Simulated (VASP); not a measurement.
Input:

```
MgH2
1.0
    3.00917     0.00000     0.00000
    0.00000     6.37801     0.00000
    0.00000     0.00000    24.53362
H Mg
12 6
Direct
  0.00000   0.50000   0.31906
  0.00000   0.00000   0.44905
  0.50000   0.80400   0.37001
  0.50000   0.19600   0.37001
  0.00000   0.50000   0.42097
  0.00000   0.50000   0.57903
  0.50000   0.30400   0.50000
  0.50000   0.69600   0.50000
  0.00000   0.00000   0.55095
  0.50000   0.80400   0.62999
  0.50000   0.19600   0.62999
  0.00000   0.50000   0.68094
  0.00000   0.00000   0.37001
  0.50000   0.50000   0.37001
  0.00000   0.50000   0.50000
  0.50000   0.00000   0.50000
  0.00000   0.00000   0.62999
  0.50000   0.50000   0.62999
```

The numbers are results of PBE GGA, VASP's PBE PAW potentials (set 64) (plane waves; VASP), not measurements. Run with PREC = Normal, LREAL = Auto, EDIFF = 1E-5, 400 eV cut-off, 7×3×1 Γ-centred mesh, Gaussian smearing of 0.050 eV, potentials H Mg.

Q: The ions are relaxed. Give the cell that the relaxation ends in.

A: 
```
MgH2
1.0
    3.00917     0.00000     0.00000
    0.00000     6.37801     0.00000
    0.00000     0.00000    24.53362
H Mg
12 6
Direct
  0.00000   0.50000   0.31677
  0.00000   0.00000   0.44998
  0.50000   0.81283   0.36510
  0.50000   0.18717   0.36510
  0.00000   0.50000   0.42006
  0.00000   0.50000   0.57994
  0.50000   0.30087   0.50000
  0.50000   0.69913   0.50000
  0.00000   0.00000   0.55002
  0.50000   0.81283   0.63490
  0.50000   0.18717   0.63490
  0.00000   0.50000   0.68323
  0.00000   0.00000   0.37432
  0.50000   0.50000   0.36232
  0.00000   0.50000   0.50000
  0.50000   0.00000   0.50000
  0.00000   0.00000   0.62568
  0.50000   0.50000   0.63768
```

Q: How much energy does the relaxation gain?

A: The energy (σ→0) changes by -16.4 meV/atom, in 12 ionic steps.

The cell is a thin slab with vacuum, built from MgH2 (rutile): (110) face.
